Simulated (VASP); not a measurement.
# ThP (Cmcm) in VASP: settings compared, part 2 of 2

VASP 6.6.1.

**3. Single point, LDA**

INCAR reads:

```
PREC = Accurate
ENCUT = 500
EDIFF = 1E-6
ISMEAR = 0
SIGMA = 0.05
LREAL = False
LASPH = True
NELM = 200
ALGO = Normal
ISIF = 2
LWAVE = False
LCHARG = False
GGA = CA
NBANDS = 25
GGA_COMPAT = False
LMAXMIX = 6
```

KPOINTS reads:

```
Automatic mesh
0
Gamma
  10 10 8
```

POSCAR reads:

```
ThP
1.0
    1.9215744072     -5.6792979299      0.0000000000
    1.9215744072      5.6792979299      0.0000000000
    0.0000000000      0.0000000000      4.4158076555
Th P
2 2
Direct
    0.8712750065      0.1287249935      0.2500000000
    0.1287249935      0.8712750065      0.7500000000
    0.6134144747      0.3865855253      0.2500000000
    0.3865855253      0.6134144747      0.7500000000
```

Potentials or basis: VASP PAW LDA potentials, release 64 (Th, P).

Started as:

```sh
> cat potpaw_LDA.64/Th/POTCAR potpaw_LDA.64/P/POTCAR > POTCAR
> mpirun -np 1 vasp_std > vasp.out
```

OUTCAR:

```text
PREC = Accurate
   ENCUT = 500
   EDIFF = 1E-6
   ISMEAR = 0
   LREAL = False
   LASPH = True
   NELM = 200
   ISIF = 2
   GGA = CA

 ion  position               nearest neighbor table
   1  0.871  0.129  0.250-   3 2.93   4 2.93   4 2.93   4 2.93   4 2.93   3 3.36   3 3.36   2 3.66
                             2 3.66
   2  0.129  0.871  0.750-   4 2.93   3 2.93   3 2.93   3 2.93   3 2.93   4 3.36   4 3.36   1 3.66
                             1 3.66
   3  0.613  0.387  0.250-   1 2.93   2 2.93   2 2.93   2 2.93   2 2.93   1 3.36   1 3.36
   4  0.387  0.613  0.750-   2 2.93   1 2.93   1 2.93   1 2.93   1 2.93   2 3.36   2 3.36

  LATTYP: Found a base centered orthorhombic cell.
 ALAT       =     3.8431488144
 B/A-ratio  =     2.9555441146
 C/A-ratio  =     1.1490077196

  Lattice vectors:

 A1 = (   1.9215744072,  -5.6792979299,   0.0000000000)
 A2 = (   1.9215744072,   5.6792979299,   0.0000000000)
 A3 = (   0.0000000000,   0.0000000000,   4.4158076555)

Analysis of symmetry for initial positions (statically):
=====================================================================
 Subroutine PRICEL returns:
 Original cell was already a primitive cell.

 Routine SETGRP: Setting up the symmetry group for a
 base centered orthorhombic supercell.

 Subroutine GETGRP returns: Found  8 space group operations
 (whereof  4 operations were pure point group operations)
 out of a pool of  8 trial point group operations.

The static configuration has the point symmetry C_2h.
 The point group associated with its full space group is D_2h.

Analysis of symmetry for dynamics (positions and initial velocities):
=====================================================================
 Subroutine PRICEL returns:
 Original cell was already a primitive cell.

 Routine SETGRP: Setting up the symmetry group for a
 base centered orthorhombic supercell.

 Subroutine GETGRP returns: Found  8 space group operations
 (whereof  4 operations were pure point group operations)
 out of a pool of  8 trial point group operations.

The dynamic configuration has the point symmetry C_2h.
 The point group associated with its full space group is D_2h.

 Subroutine INISYM returns: Found  8 space group operations
 (whereof  4 operations are pure point group operations),
 and found     1 'primitive' translations

----------------------------------------------------------------------------------------

                                     Primitive cell

  volume of cell :      96.3811

  direct lattice vectors                    reciprocal lattice vectors
     1.921574407 -5.679297930  0.000000000     0.260203299 -0.088039051  0.000000000
     1.921574407  5.679297930  0.000000000     0.260203299  0.088039051  0.000000000
     0.000000000  0.000000000  4.415807656     0.000000000  0.000000000  0.226459139

  length of vectors
     5.995571130  5.995571130  4.415807656     0.274693705  0.274693705  0.226459139

  position of ions in fractional coordinates (direct lattice)
     0.871275006  0.128724994  0.250000000
     0.128724994  0.871275006  0.750000000
     0.613414475  0.386585525  0.250000000
     0.386585525  0.613414475  0.750000000

[... 29 lines left out ...]
 ===========================================

 Found    155 irreducible k-points:

 Following reciprocal coordinates:
            Coordinates               Weight
  0.000000  0.000000  0.000000      1.000000
  0.100000  0.000000  0.000000      4.000000
  0.200000  0.000000  0.000000      4.000000
  0.300000  0.000000  0.000000      4.000000
  0.400000  0.000000  0.000000      4.000000
  0.500000  0.000000  0.000000      2.000000
[... 16 lines left out ...]
  0.300000  0.300000  0.000000      2.000000
  0.400000  0.300000  0.000000      4.000000
 [... further k-points ...]
   k-points           NKPTS =    155   k-points in BZ     NKDIM =    155   number of bands    NBANDS=     25
   number of dos      NEDOS =    301   number of ions     NIONS =      4
   total plane-waves  NPLWV =  73728
   dimension x,y,z NGX =    48 NGY =   48 NGZ =   32
   dimension x,y,z NGXF=    96 NGYF=   96 NGZF=   64
   ions per type =               2   2
   NGX,Y,Z   is equivalent  to a cutoff of  13.31, 13.31, 12.05 a.u.
   NGXF,Y,Z  is equivalent  to a cutoff of  26.62, 26.62, 24.09 a.u.
 SYSTEM =  unknown system
   PREC   = accura    normal or accurate (medium, high low for compatibility)
   ISTART =      0    job   : 0-new  1-cont  2-samecut
   ICHARG =      2    charge: 1-file 2-atom 10-const
   ISPIN  =      1    spin polarized calculation?
   LNONCOLLINEAR =      F non collinear calculations
   LSORBIT =      F    spin-orbit coupling
   LASPH  =      T    aspherical Exc in radial PAW
   ENCUT  =  500.0 eV  36.75 Ry    6.06 a.u.  10.93 10.93  8.05*2*pi/ulx,y,z
   NELM   =    200;   NELMIN=  2; NELMDL= -5     # of ELM steps
   EDIFF  = 0.1E-05   stopping-criterion for ELM
   LREAL  =      F    real-space projection
   EDIFFG = 0.1E-04   stopping-criterion for IOM
   NSW    =      0    number of steps for IOM
   IBRION =     -1    ionic relax: 0-MD 1-quasi-New 2-CG
   NFREE  =      0    steps in history (QN), initial steepest desc. (CG)
   ISIF   =      2    stress and relaxation
   ISYM   =      2    0-nonsym 1-usesym 2-fastsym
   POTIM  = 0.5000    time-step for ionic-motion
   TEBEG  =    0.0;   TEEND  =   0.0 temperature during run
   PSTRESS=    0.0 pullay stress
   NELECT =      34.0000    total number of electrons
   NUPDOWN=      -1.0000    fix difference up-down
   EMIN   =  10.00;   EMAX   =-10.00  energy-range for DOS
   EFERMI =   0.00;   METHOD = LEGACY
   ISMEAR =     0;   SIGMA  =   0.05  broadening in eV -4-tet -1-fermi 0-gaus
   EFERMI_NEDOS =   21; number of points for ismear=-14 and -15
   IALGO  =     38    algorithm
   IMIX   =      4    mixing-type and parameters
     AMIX     =   0.40;   BMIX     =  1.00
     AMIX_MAG =   1.60;   BMIX_MAG =  1.00
  volume/ion in A,a.u.               =      24.10       162.60
  Fermi-wavevector in a.u.,A,eV,Ry     =   1.156744  2.185929 18.205356  1.338056
  Thomas-Fermi vector in A             =   2.293361
   LORBIT       =      0    0 simple, 1 ext, 2 COOP (PROOUT), +10 PAW based schemes
   GGA     = CA    functional components
   LHFCALC =     F    Hartree Fock is set to
   AEXX    =    0.0000 exact exchange contribution
   IVDW    =     0    specifies the selected vdW correction
   LEPSILON=     F    determine dielectric tensor
   LRPA    =     F    only Hartree local field effects (RPA)
 non-spin polarized calculation
 Gauss-broadening in eV      SIGMA  =   0.05
  energy-cutoff  :      500.00
  volume of cell :       96.38
 maximum number of plane-waves:      2472
 NGX is ok and might be reduce to    48
   NGX = 21   NGY = 21   NGZ = 17

 number of electron      33.9999999 magnetization

 Free energy of the ion-electron system (eV)
  ---------------------------------------------------
  ext. energy  EPLUGINS =         0.00000000
  ---------------------------------------------------
  free energy    TOTEN  =       -33.64683218 eV

  energy without entropy =      -33.64182057  energy(sigma->0) =      -33.64432638

 E-fermi :   7.7409     XC(G=0): -10.9846

 val. band max:        7.7395966429   @ k =   0.2000   0.2000   0.3750
 cond. band min:       7.7432658862   @ k =   0.5000   0.2000   0.1250
 fundamental gap:      0.0036692432
 Fermi energy:         7.7408704365

 k-point     1 :       0.0000    0.0000    0.0000
  band No.  band energies     occupation
      1     -31.7794      2.00000
      2     -31.6818      2.00000
      3     -10.4291      2.00000
      4     -10.0784      2.00000
      5      -9.5144      2.00000
      6      -9.4738      2.00000
[... 661 lines left out ...]
     24       9.8825      0.00000
     25      10.0059      0.00000

 [... further k-points ...]

------------------------ aborting loop because EDIFF is reached ----------------------------------------

  FORCE on cell =-STRESS in cart. coord.  units (eV):
  Direction    XX          YY          ZZ          XY          YZ          ZX
  --------------------------------------------------------------------------------------
  -------------------------------------------------------------------------------------
  Total       -2.9976786     -2.9491077     -3.1510286      0.0000000      0.0000000      0.0000000
  in kB      -49.8314647    -49.0240528    -52.3806550      0.0000000      0.0000000      0.0000000
  external PRESSURE =     -50.4120575 kB  Pullay stress =       0.0000000 kB

 VOLUME and BASIS-vectors are now :
 -----------------------------------------------------------------------------
  energy-cutoff  :      500.00
  volume of cell :       96.38
      direct lattice vectors                 reciprocal lattice vectors
     1.921574407 -5.679297930  0.000000000     0.260203299 -0.088039051  0.000000000
     1.921574407  5.679297930  0.000000000     0.260203299  0.088039051  0.000000000
     0.000000000  0.000000000  4.415807656     0.000000000  0.000000000  0.226459139

 POSITION                                       TOTAL-FORCE (eV/Angst)
 -----------------------------------------------------------------------------------
      1.92157     -4.21716      1.10395         0.000000     -0.049463      0.000000
      1.92157      4.21716      3.31186         0.000000      0.049463     -0.000000
      1.92157     -1.28823      1.10395         0.000000     -0.035291      0.000000
      1.92157      1.28823      3.31186         0.000000      0.035291      0.000000
 -----------------------------------------------------------------------------------
    total drift:                               -0.000000     -0.000000     -0.000000

  FREE ENERGIE OF THE ION-ELECTRON SYSTEM (eV)
  ---------------------------------------------------
  free  energy   TOTEN  =       -33.6468321818 eV

  energy  without entropy=      -33.6418205694  energy(sigma->0) =      -33.64432638
```

Wall time 7.9 min (1 thread of Intel Xeon Platinum 8259CL at 2.50GHz (Skylake/Cascade Lake), shared host); peak memory 0.48 GiB.

What came out:

```
Free energy            : -33.6468 eV
Pressure               : -5.0 GPa
Largest force          : 0.049 eV/Å
Band gap on the k mesh : zero (bands 17 and 18 overlap by 1.72 eV)
```

Forces in eV/Å, atoms in the order of the input:
```
Th   0.000 -0.049  0.000
Th   0.000  0.049  0.000
P    0.000 -0.035  0.000
P    0.000  0.035  0.000
```

Stress tensor (GPa, compression positive):
```
-4.98  0.00  0.00
 0.00 -4.90  0.00
 0.00  0.00 -5.24
```

Caveat: the cell stands under tension; spin-orbit coupling is left out, which moves the levels of the heavy elements.

**4. Single point, PBE (24.58 Å³/atom)**

This run uses another cell than the first one, of 24.58 Å³/atom.

INCAR reads:

```
SYSTEM = ThP
PREC = Accurate ; ENCUT = 500
EDIFF = 1E-6 ; ISMEAR = 0
SIGMA = 0.05 ; LREAL = .FALSE.
LASPH = .TRUE. ; NELM = 200
ALGO = Normal ; ISIF = 2
LWAVE = .FALSE. ; LCHARG = .FALSE.
GGA = PE ; NBANDS = 25
GGA_COMPAT = .FALSE. ; LMAXMIX = 6
```

KPOINTS reads:

```
Automatic mesh
0
G
  10 10 8
  0 0 0
```

POSCAR reads:

```
ThP
1.0
    1.9380248706     -5.7592393794      0.0000000000
    1.9380248706      5.7592393794      0.0000000000
    0.0000000000      0.0000000000      4.4039025619
Th P
2 2
Direct
    0.8704372937      0.1295627063      0.2500000000
    0.1295627063      0.8704372937      0.7500000000
    0.6148485159      0.3851514841      0.2500000000
    0.3851514841      0.6148485159      0.7500000000
```

Potentials or basis: VASP PAW PBE potentials, release 64 (Th, P).

Started as:

```sh
> cat potpaw_PBE.64/Th/POTCAR potpaw_PBE.64/P/POTCAR > POTCAR
> mpirun -np 1 vasp_std > vasp.out
```

Wall time 7.3 min (1 thread of Intel Xeon Platinum 8259CL at 2.50GHz (Skylake/Cascade Lake), shared host); peak memory 0.52 GiB.

The run converged. Its results:

```yaml
Free_energy: -30.8306 eV
Pressure: -1.6 GPa
Largest_force: 0.012 eV/Å
Band_gap_on_the_k_mesh: zero (bands 17 and 18 overlap by 1.80 eV)
```

Forces on the atoms (eV/Å):
```
Th   0.000  0.012  0.000
Th   0.000 -0.012  0.000
P    0.000  0.008  0.000
P    0.000 -0.008  0.000
```

Stress tensor (GPa, compression positive):
```
-1.54  0.00  0.00
 0.00 -1.50  0.00
 0.00  0.00 -1.64
```

Levels at points of the mesh, in eV from the Fermi level:
```
           k point  band 15  band 16  band 17  band 18  band 19  band 20
(0.00, 0.00, 0.00)    -1.40    -1.40    -0.85    -0.82    -0.69     1.50
(0.50, 0.00, 0.00)    -3.28    -1.20     0.67     0.70     0.74     1.03
(0.50, 0.50, 0.00)    -1.37    -1.37    -1.33    -0.03     0.64     0.81
(0.00, 0.00, 0.50)    -2.55    -2.55     0.73     0.73     1.19     1.19
(0.50, 0.00, 0.50)    -1.62    -1.62    -0.13    -0.13     1.19     1.19
(0.50, 0.50, 0.50)    -2.58    -2.58     0.84     0.84     1.21     1.21
```

Caveat: spin-orbit coupling is left out, which moves the levels of the heavy elements.

**5. Single point, PBE**

This run uses another cell than the first one, of 24.58 Å³/atom.

INCAR reads:

```
SYSTEM = ThP
ALGO     = Normal         ! electronic algorithm
EDIFF    = 1E-6           ! SCF threshold, eV
ENCUT    = 500            ! plane-wave cutoff, eV
GGA      = PE             ! functional
GGA_COMPAT= .False.      
ISIF     = 2              ! what is computed and relaxed
ISMEAR   = 0              ! smearing method
LASPH    = .True.         ! aspherical terms in the spheres
LCHARG   = .False.        ! write CHGCAR
LMAXMIX  = 6              ! l up to which the mixer works
LREAL    = .False.        ! projectors in reciprocal space
LWAVE    = .False.        ! write WAVECAR
NBANDS   = 25             ! bands
NELM     = 200            ! most SCF steps
PREC     = Accurate       ! precision mode
SIGMA    = 0.05           ! smearing width, eV
```

KPOINTS reads:

```
k-points
0
Gamma
  10 10 8
  0 0 0
```

POSCAR reads:

```
ThP
1.0
    1.9600058953     -5.6792979299      0.0000000000
    1.9600058953      5.6792979299      0.0000000000
    0.0000000000      0.0000000000      4.4158076555
Th P
2 2
Direct
    0.8712750065      0.1287249935      0.2500000000
    0.1287249935      0.8712750065      0.7500000000
    0.6134144747      0.3865855253      0.2500000000
    0.3865855253      0.6134144747      0.7500000000
```

Potentials or basis: VASP PAW PBE potentials, release 64 (Th, P).

Started as:

```sh
> cat potpaw_PBE.64/Th/POTCAR potpaw_PBE.64/P/POTCAR > POTCAR
> mpirun -np 1 vasp_std > vasp.out
```

OUTCAR:

```text
SYSTEM = ThP
   EDIFF = 1E-6
   ENCUT = 500
   GGA = PE
   ISIF = 2
   ISMEAR = 0
   LASPH = .True.
   LREAL = .False.
   NELM = 200
   PREC = Accurate

 ion  position               nearest neighbor table
   1  0.871  0.129  0.250-   3 2.93   4 2.96   4 2.96   4 2.96   4 2.96   3 3.38   3 3.38   2 3.66
                             2 3.66
   2  0.129  0.871  0.750-   4 2.93   3 2.96   3 2.96   3 2.96   3 2.96   4 3.38   4 3.38   1 3.66
                             1 3.66
[... 880 lines left out ...]
  --------------------------------------------------------------------------------------
  -------------------------------------------------------------------------------------
  Total       -2.2808336     -0.2486871     -1.4048803      0.0000000     -0.0000000      0.0000000
  in kB      -37.1716642     -4.0529539    -22.8959013      0.0000000     -0.0000000      0.0000000
  external PRESSURE =     -21.3735065 kB  Pullay stress =       0.0000000 kB

 VOLUME and BASIS-vectors are now :
 -----------------------------------------------------------------------------
  energy-cutoff  :      500.00
  volume of cell :       98.31
      direct lattice vectors                 reciprocal lattice vectors
     1.960005895 -5.679297930  0.000000000     0.255101274 -0.088039051  0.000000000
     1.960005895  5.679297930  0.000000000     0.255101274  0.088039051  0.000000000
     0.000000000  0.000000000  4.415807656     0.000000000  0.000000000  0.226459139

 POSITION                                       TOTAL-FORCE (eV/Angst)
 -----------------------------------------------------------------------------------
      1.96001     -4.21716      1.10395         0.000000      0.050776      0.000000
      1.96001      4.21716      3.31186         0.000000     -0.050776     -0.000000
      1.96001     -1.28823      1.10395         0.000000      0.000270     -0.000000
      1.96001      1.28823      3.31186         0.000000     -0.000270     -0.000000
 -----------------------------------------------------------------------------------
    total drift:                               -0.000000     -0.000000     -0.000000

  FREE ENERGIE OF THE ION-ELECTRON SYSTEM (eV)
  ---------------------------------------------------
  free  energy   TOTEN  =       -30.8165633231 eV

  energy  without entropy=      -30.8112972248  energy(sigma->0) =      -30.81393027
```

Run time: 7.5 min. Hardware: 1 thread of Intel Xeon Platinum 8259CL at 2.50GHz (Skylake/Cascade Lake), shared host; peak memory 0.52 GiB.

Results:

```yaml
Free_energy: -30.8166 eV
Pressure: -2.1 GPa
Largest_force: 0.051 eV/Å
Band_gap_on_the_k_mesh: zero (bands 17 and 18 overlap by 1.73 eV)
```

Forces on the atoms (eV/Å):
```
Th   0.000  0.051  0.000
Th   0.000 -0.051  0.000
P    0.000  0.000  0.000
P    0.000  0.000  0.000
```

Caveat: spin-orbit coupling is left out, which moves the levels of the heavy elements.

**6. The runs side by side**

```tsv
level	potentials or basis	cell	gap on the mesh (eV)	pressure (GPa)	largest force (eV/Å)
PBEsol	VASP PAW PBE potentials, release 64 (Th, P)	a = 5.996, b = 5.996, c = 4.416 Å, angles 90.0, 90.0, 142.6°, 4 atoms, atomic positions A	none	-3.4	0.02
LDA	VASP PAW LDA potentials, release 64 (Th, P)	a = 5.996, b = 5.996, c = 4.416 Å, angles 90.0, 90.0, 142.6°, 4 atoms, atomic positions A	none	-5.0	0.05
PBE	VASP PAW PBE potentials, release 64 (Th, P)	a = 6.077, b = 6.077, c = 4.404 Å, angles 90.0, 90.0, 142.8°, 4 atoms, atomic positions B	none	-1.6	0.01
PBE	VASP PAW PBE potentials, release 64 (Th, P)	a = 6.008, b = 6.008, c = 4.416 Å, angles 90.0, 90.0, 141.9°, 4 atoms, atomic positions A	none	-2.1	0.05
```

Alike in all rows: task single point; no spin polarisation; k mesh 10 × 10 × 8; cutoff (eV) 500; smearing gaussian 0.05 eV.

Caveats: spin-orbit coupling is left out, which moves the levels of the heavy elements; the cell stands under tension (at least some runs); the PAW data sets were made with another functional, which shifts forces and pressure a little (at least some runs).

Total energies depend on the potentials used, so only differences within one code and one set of settings carry meaning.
